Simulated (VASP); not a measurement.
# MoS2: band edges, masses and strain, part 2 of 3

Wanted: where the band edges of MoS2 lie, how heavy the carriers are and how strain moves the gap. The cell is generated by rule, not measured, and may not be a known phase.

VASP 6.6.1, plane waves and PAW; the level of theory is named at each step.

Still holding for the runs below: This run has no spin polarisation, although Mo can carry a moment.

So far. Step 3 (Bands on a dense mesh): At -7.0 GPa the cell is away from the equilibrium volume of this level: left free, it would shrink.

The structure was built from a prototype and need not be the compound's stable phase.

**4. Bands with spin-orbit coupling**

This step: PBE, spin-orbit coupling, no spin polarisation; plane waves and PAW (Mo_sv, S); invented cell (VASP 6.6.1).

Spin-orbit coupling can split and shift the band edges, more so for heavy elements, so the bands are solved again with spinors.

The input, INCAR:

```
SYSTEM = MoS2
PREC = Accurate
ENCUT = 400
EDIFF = 1E-06
NELM = 100
ISMEAR = 0
SIGMA = 0.02
LREAL = .FALSE.
ALGO = Normal
GGA = PE
LNONCOLLINEAR = .TRUE.
MAGMOM = 0 0 0 0 0 0 0 0 0
NBANDS = 38
GGA_COMPAT = .FALSE.
LASPH = .TRUE.
LSORBIT = .TRUE.
LMAXMIX = 4
LORBIT = 11
LWAVE = .FALSE.
LCHARG = .FALSE.
KPAR = 4
ISIF = 2
```

The input, POSCAR:

```
MoS2
1.0
    0.0000000000      2.9902100000      2.9902100000
    2.9902100000      0.0000000000      2.9902100000
    2.9902100000      2.9902100000      0.0000000000
Mo S
1 2
Direct
    0.0000000000      0.0000000000      0.0000000000
    0.2500000000      0.2500000000      0.2500000000
    0.7500000000      0.7500000000      0.7500000000
```

The input, KPOINTS:

```
Automatic mesh
0
Gamma
8 8 8
0 0 0
```

The input, KPOINTS_OPT:

```
Line mode
16
Line-mode
Reciprocal
  0.00000000   0.00000000   0.00000000 GAMMA
  0.50000000   0.00000000   0.50000000 X

  0.50000000   0.00000000   0.50000000 X
  0.50000000   0.25000000   0.75000000 W

  0.50000000   0.25000000   0.75000000 W
  0.37500000   0.37500000   0.75000000 K

  0.37500000   0.37500000   0.75000000 K
  0.00000000   0.00000000   0.00000000 GAMMA

  0.00000000   0.00000000   0.00000000 GAMMA
  0.50000000   0.50000000   0.50000000 L

  0.50000000   0.50000000   0.50000000 L
  0.62500000   0.25000000   0.62500000 U

  0.62500000   0.25000000   0.62500000 U
  0.50000000   0.25000000   0.75000000 W

  0.50000000   0.25000000   0.75000000 W
  0.50000000   0.50000000   0.50000000 L

  0.50000000   0.50000000   0.50000000 L
  0.37500000   0.37500000   0.75000000 K

  0.62500000   0.25000000   0.62500000 U
  0.50000000   0.00000000   0.50000000 X
```

PAW data sets: Mo_sv and S (PBE family, release 64).

The run is started by

```bash
mpirun -np 4 vasp_ncl
```

Output:

```text
[... set-up lines as in an earlier step ...]
 entering main loop
       N       E                     dE             d eps       ncg     rms          rms(c)
DAV:   1     0.173683204364E+03    0.17368E+03   -0.11987E+04  2420   0.106E+03
DAV:   2    -0.119838089481E+02   -0.18567E+03   -0.17856E+03  2636   0.308E+02
DAV:   3    -0.212325801291E+02   -0.92488E+01   -0.89755E+01  2766   0.609E+01
DAV:   4    -0.213981028297E+02   -0.16552E+00   -0.16507E+00  2698   0.830E+00
DAV:   5    -0.214010524241E+02   -0.29496E-02   -0.29492E-02  2652   0.109E+00    0.174E+01
DAV:   6    -0.207087001904E+02    0.69235E+00   -0.93709E+00  2300   0.229E+01    0.959E+00
DAV:   7    -0.196743254272E+02    0.10344E+01   -0.37459E+00  2300   0.146E+01    0.597E+00
DAV:   8    -0.196223549495E+02    0.51970E-01   -0.31695E-01  2478   0.421E+00    0.159E+00
DAV:   9    -0.196163223925E+02    0.60326E-02   -0.15932E-02  2454   0.802E-01    0.460E-01
DAV:  10    -0.196156247519E+02    0.69764E-03   -0.31044E-03  2496   0.351E-01    0.301E-01
DAV:  11    -0.196157408873E+02   -0.11614E-03   -0.54277E-04  2612   0.143E-01    0.825E-02
DAV:  12    -0.196157799908E+02   -0.39103E-04   -0.49795E-05  2550   0.457E-02    0.246E-02
DAV:  13    -0.196157981602E+02   -0.18169E-04   -0.38868E-05  2364   0.328E-02    0.112E-02
DAV:  14    -0.196157998539E+02   -0.16937E-05   -0.15623E-05  2344   0.192E-02    0.768E-03
DAV:  15    -0.196157997731E+02    0.80855E-07   -0.63699E-07  1596   0.549E-03
   1 F= -.19615800E+02 E0= -.19615525E+02  d E =-.550246E-03  mag=     0.0000    -0.0000     0.0000
 Start KPOINTS_OPT (optional k-point list driver)
k-point batch [1-29\160]
       N       E                     dE             ncg
DAV:   1    -0.112350968399E+04   -0.16584E+05     2476
DAV:   2    -0.641668058882E+04   -0.52932E+04     2606
DAV:   3    -0.666719571148E+04   -0.25052E+03     2734
DAV:   4    -0.667231119510E+04   -0.51155E+01     2556
DAV:   5    -0.667242528894E+04   -0.11409E+00     2764
DAV:   6    -0.667242889476E+04   -0.36058E-02     2616
DAV:   7    -0.667242898378E+04   -0.89018E-04     2778
DAV:   8    -0.667242898749E+04   -0.37101E-05     2116
DAV:   9    -0.667242898768E+04   -0.19133E-06     1690
[...]
k-point batch [146-160\160]
       N       E                     dE             ncg
DAV:   1     0.937010820979E+04   -0.12215E+05     1260
DAV:   2     0.667133775928E+04   -0.26988E+04     1410
DAV:   3     0.655452820781E+04   -0.11681E+03     1366
DAV:   4     0.655247300498E+04   -0.20552E+01     1322
DAV:   5     0.655243386310E+04   -0.39142E-01     1392
DAV:   6     0.655243288911E+04   -0.97399E-03     1338
DAV:   7     0.655243285767E+04   -0.31432E-04     1386
DAV:   8     0.655243285659E+04   -0.10870E-05     1090
DAV:   9     0.655243285652E+04   -0.70286E-07      822
```

The job ended after 1.9 min (4 MPI ranks of AMD EPYC 7R43, shared host; peak memory 1.1 GiB).

From OUTCAR (step 4):

```text
The static configuration has the point symmetry O_h .

 Found     29 irreducible k-points:

   k-points           NKPTS =     29   k-points in BZ     NKDIM =     29   number of bands    NBANDS=     38

   NELECT =      26.0000    total number of electrons

 E-fermi :   7.6213

 k-point     1 :       0.0000    0.0000    0.0000
  band No.  band energies     occupation
    ...
     24       6.9648      1.00000
     25       7.1172      1.00000
     26       7.1172      1.00000
     27       7.1172      1.00000
     28       7.1172      1.00000
     29      11.4484      0.00000
     30      11.4484      0.00000
     31      11.4484      0.00000
     32      11.4484      0.00000
     33      11.5493      0.00000
    ...

 k-point     2 :       0.1250    0.0000    0.0000
  band No.  band energies     occupation
    ...
     20       6.0210      1.00000
     21       6.0669      1.00000
     22       6.0669      1.00000
     23       6.5425      1.00000
     24       6.5425      1.00000
     25       7.6406      0.08639
     26       7.6406      0.08639
     27       7.7163      0.00000
     28       7.7163      0.00000
     29      10.4210      0.00000
    ...

  Total       -2.2210845     -2.2210845     -2.2210845     -0.0000000     -0.0000000      0.0000000
  in kB      -66.5488560    -66.5488560    -66.5488560     -0.0000000     -0.0000000      0.0000000
  external PRESSURE =     -66.5488560 kB  Pullay stress =       0.0000000 kB

 POSITION                                       TOTAL-FORCE (eV/Angst)
 -----------------------------------------------------------------------------------
      0.00000      0.00000      0.00000         0.000000      0.000000      0.000000
      1.49510      1.49510      1.49510        -0.000000     -0.000000     -0.000000
      4.48531      4.48531      4.48531         0.000000      0.000000      0.000000
 -----------------------------------------------------------------------------------
    total drift:                               -0.000000      0.000000      0.000000

  FREE ENERGIE OF THE ION-ELECTRON SYSTEM (eV)
  ---------------------------------------------------
  free  energy   TOTEN  =       -19.6157997731 eV

  energy  without entropy=      -19.6152495273  energy(sigma->0) =      -19.61552465

 Spin-Orbit-Coupling matrix elements
 Ion:    1  E_soc:     -0.2108497
 Ion:    2  E_soc:     -0.0023335
 Ion:    3  E_soc:     -0.0023335

 total charge
# of ion       s       p       d       tot
------------------------------------------
    1        2.249   6.131   3.797  12.176
    2        1.361   2.292   0.000   3.652
    3        1.361   2.292   0.000   3.652
--------------------------------------------------
tot          4.970  10.714   3.797  19.481

 magnetization (x)
# of ion       s       p       d       tot
------------------------------------------
    1        0.000  -0.000   0.000  -0.000
    2        0.000   0.000   0.000   0.000
    3        0.000  -0.000   0.000  -0.000
--------------------------------------------------
tot          0.000  -0.000   0.000   0.000

 magnetization (y)
# of ion       s       p       d       tot
------------------------------------------
    1       -0.000   0.000   0.000  -0.000
    2        0.000  -0.000   0.000  -0.000
    3        0.000   0.000   0.000   0.000
--------------------------------------------------
tot          0.000  -0.000   0.000  -0.000

 magnetization (z)
# of ion       s       p       d       tot
------------------------------------------
    1        0.000   0.000   0.000   0.000
    2        0.000  -0.000   0.000  -0.000
    3       -0.000  -0.000   0.000  -0.000
--------------------------------------------------
tot          0.000  -0.000   0.000  -0.000

[... 7 parts as in an earlier step ...]

[... 5 further parts left out ...]
```

LASPH is switched on together with spin-orbit coupling, so the change from the scalar run holds both.

Numbers from this step:

```
SCF cycles              : 15
bands                   : 38
irreducible k-points    : 29
free energy (TOTEN)     : -19.62 eV
energy at zero smearing : -19.62 eV
Fermi energy            : 7.621 eV
pressure                : -6.655 GPa
```

The spin moment in the PAW sphere vanishes on all atoms.

On-site spin-orbit energy by atom:

```csv
atom,on-site spin-orbit energy (eV)
Mo1,-0.211
S2,-0.002
S3,-0.002
```

Electronic bands along the path, in eV, zero at the Fermi level; # counts the bands kept:

```csv
point,#9,#10,#11,#12,#13,#14,#15,#16
Γ,-0.85,-0.85,-0.66,-0.66,-0.50,-0.50,-0.50,-0.50
0.53 of the way,-1.29,-1.29,-1.18,-1.18,-0.39,-0.39,-0.02,-0.02
X,-2.34,-2.34,-0.59,-0.59,0.06,0.06,0.80,0.80
0.53 of the way,-2.34,-2.34,-0.23,-0.23,0.17,0.17,0.61,0.61
W,-2.31,-2.31,-0.09,-0.09,0.40,0.40,0.47,0.47
0.47 of the way,-2.26,-2.26,-0.10,-0.10,0.26,0.26,0.29,0.29
K,-2.19,-2.19,-0.13,-0.13,0.10,0.10,0.20,0.20
0.47 of the way,-3.19,-3.19,-1.12,-1.12,-0.49,-0.49,0.64,0.64
Γ,-0.85,-0.85,-0.66,-0.66,-0.50,-0.50,-0.50,-0.50
0.53 of the way,-2.32,-2.32,-2.31,-2.31,0.12,0.12,0.23,0.23
L,-2.88,-2.88,-2.76,-2.76,-0.46,-0.46,-0.38,-0.38
0.47 of the way,-2.22,-2.22,-1.79,-1.79,-0.15,-0.15,-0.07,-0.07
U,-2.19,-2.19,-0.13,-0.13,0.10,0.10,0.20,0.20
0.47 of the way,-2.24,-2.24,-0.11,-0.11,0.23,0.23,0.27,0.27
W,-2.31,-2.31,-0.09,-0.09,0.40,0.40,0.47,0.47
0.53 of the way,-2.15,-2.15,-1.53,-1.53,-0.09,-0.09,0.00,0.00
L,-2.88,-2.88,-2.76,-2.76,-0.46,-0.46,-0.38,-0.38
0.53 of the way,-2.17,-2.17,-1.54,-1.54,-0.10,-0.10,0.00,0.00
K,-2.19,-2.19,-0.13,-0.13,0.10,0.10,0.20,0.20
jump to U,-2.19,-2.19,-0.13,-0.13,0.10,0.10,0.20,0.20
0.53 of the way,-2.33,-2.33,-0.41,-0.41,0.09,0.09,0.68,0.68
X,-2.34,-2.34,-0.59,-0.59,0.06,0.06,0.80,0.80
```

Of the projections kept (Mo, S), the largest for each band there; the rest of the weight can lie on other orbitals:

```csv
point,#9,#10,#11,#12,#13,#14,#15,#16
Γ,Mo 1.00,Mo 1.00,S 0.96,S 0.96,S 0.96,S 0.96,S 0.96,S 0.96
X,Mo 0.63,Mo 0.63,Mo 0.96,Mo 0.96,Mo 1.00,Mo 1.00,S 1.00,S 1.00
W,Mo 0.65,Mo 0.65,Mo 0.99,Mo 0.99,Mo 0.90,Mo 0.90,S 1.00,S 1.00
K,Mo 0.54,Mo 0.54,Mo 0.93,Mo 0.93,S 0.88,S 0.88,Mo 0.95,Mo 0.95
Γ,Mo 1.00,Mo 1.00,S 0.96,S 0.96,S 0.96,S 0.96,S 0.96,S 0.96
L,S 0.92,S 0.92,S 0.92,S 0.92,Mo 1.00,Mo 1.00,Mo 1.00,Mo 1.00
```

**5. Orbitals for bands with HSE06**

This step: PBE, no spin polarisation; plane waves and PAW (Mo_sv, S); invented cell (VASP 6.6.1).

The hybrid starts from PBE orbitals, which saves many expensive cycles.

The input, INCAR:

```
SYSTEM = MoS2
PREC = Accurate
ENCUT = 400
EDIFF = 1E-05
NELM = 100
ISMEAR = 0
SIGMA = 0.02
LREAL = .FALSE.
ALGO = Normal
GGA = PE
NBANDS = 19
LORBIT = 11
LWAVE = .TRUE.
LCHARG = .FALSE.
KPAR = 4
```

POSCAR is that of step 4.

The input, KPOINTS:

```
Automatic mesh
0
Gamma
4 4 4
0 0 0
```

The run is started by

```bash
mpirun -np 4 vasp_std
```

Output:

```text
[... set-up lines as in an earlier step ...]
 entering main loop
       N       E                     dE             d eps       ncg     rms          rms(c)
DAV:   1     0.134358451301E+03    0.13436E+03   -0.12322E+04   320   0.106E+03
DAV:   2    -0.154857805490E+02   -0.14984E+03   -0.14612E+03   376   0.280E+02
DAV:   3    -0.211830265518E+02   -0.56972E+01   -0.56055E+01   359   0.481E+01
DAV:   4    -0.212523902310E+02   -0.69364E-01   -0.69306E-01   386   0.557E+00
DAV:   5    -0.212535256545E+02   -0.11354E-02   -0.11352E-02   364   0.672E-01    0.170E+01
DAV:   6    -0.207832289140E+02    0.47030E+00   -0.30229E+01   318   0.233E+01    0.100E+01
DAV:   7    -0.195720659591E+02    0.12112E+01   -0.87858E+00   323   0.145E+01    0.547E+00
DAV:   8    -0.195644924537E+02    0.75735E-02   -0.22447E-01   340   0.304E+00    0.126E+00
DAV:   9    -0.195637219457E+02    0.77051E-03   -0.79749E-03   347   0.528E-01    0.392E-01
DAV:  10    -0.195637002160E+02    0.21730E-04   -0.26513E-03   350   0.335E-01    0.732E-02
DAV:  11    -0.195637808311E+02   -0.80615E-04   -0.92105E-05   347   0.649E-02    0.220E-02
DAV:  12    -0.195638167328E+02   -0.35902E-04   -0.46637E-05   319   0.454E-02    0.125E-02
DAV:  13    -0.195638189754E+02   -0.22426E-05   -0.22290E-06   216   0.827E-03
   1 F= -.19563819E+02 E0= -.19562072E+02  d E =-.349428E-02
 writing wavefunctions
```

It took 3.4 s on 4 MPI ranks; peak memory 0.45 GiB.

OUTCAR, selected parts (step 5):

```text
   k-points           NKPTS =      8   k-points in BZ     NKDIM =      8   number of bands    NBANDS=     19

   NELECT =      26.0000    total number of electrons

 E-fermi :   7.7330

 k-point     1 :       0.0000    0.0000    0.0000
  band No.  band energies     occupation
    ...
     10       6.8268      2.00000
     11       6.8268      2.00000
     12       7.0202      2.00000
     13       7.0202      2.00000
     14       7.0202      2.00000
     15      11.5149      0.00000
     16      11.5149      0.00000
     17      11.5149      0.00000
     18      12.7690      0.00000
     19      12.7690      0.00000

  Total       -2.5041323     -2.5041323     -2.5041323      0.0000000      0.0000000      0.0000000
  in kB      -75.0296282    -75.0296282    -75.0296282      0.0000000      0.0000000      0.0000000
  external PRESSURE =     -75.0296282 kB  Pullay stress =       0.0000000 kB

 POSITION                                       TOTAL-FORCE (eV/Angst)
 -----------------------------------------------------------------------------------
      0.00000      0.00000      0.00000         0.000000      0.000000      0.000000
      1.49510      1.49510      1.49510         0.000000     -0.000000     -0.000000
      4.48531      4.48531      4.48531        -0.000000      0.000000      0.000000
 -----------------------------------------------------------------------------------
    total drift:                               -0.000000     -0.000000      0.000000

  FREE ENERGIE OF THE ION-ELECTRON SYSTEM (eV)
  ---------------------------------------------------
  free  energy   TOTEN  =       -19.5638189754 eV

  energy  without entropy=      -19.5603246914  energy(sigma->0) =      -19.56207183

[... 6 parts as in an earlier step ...]

[... 10 further parts left out ...]
```

The k-mesh is coarse for a metal.

This step gave:

```yaml
scf_cycles: 13
bands: 19
irreducible_k_points: 8
free_energy_toten: -19.56 eV
energy_at_zero_smearing: -19.56 eV
fermi_energy: 7.733 eV
pressure: -7.503 GPa
```

The run ends at a pressure of -7.50 GPa.

(Continued in part 3 of 3.)

[Lines on the potential files, build, host, timing and source positions are cut from VASP's logs without a mark.]

[Logs are printed without paths, hosts, clocks, repeated set-up lines and the standing remarks that a program may print on its own settings, such as how far it seeks lower states.]

[Hosts, paths, dates, database ids (printed as entryN), source tags and the programs' standing remarks are cut or masked in the printed files.]

[In band tables of VASP the shares of atoms and orbitals are scaled to a sum of 1 inside the atoms' spheres.]
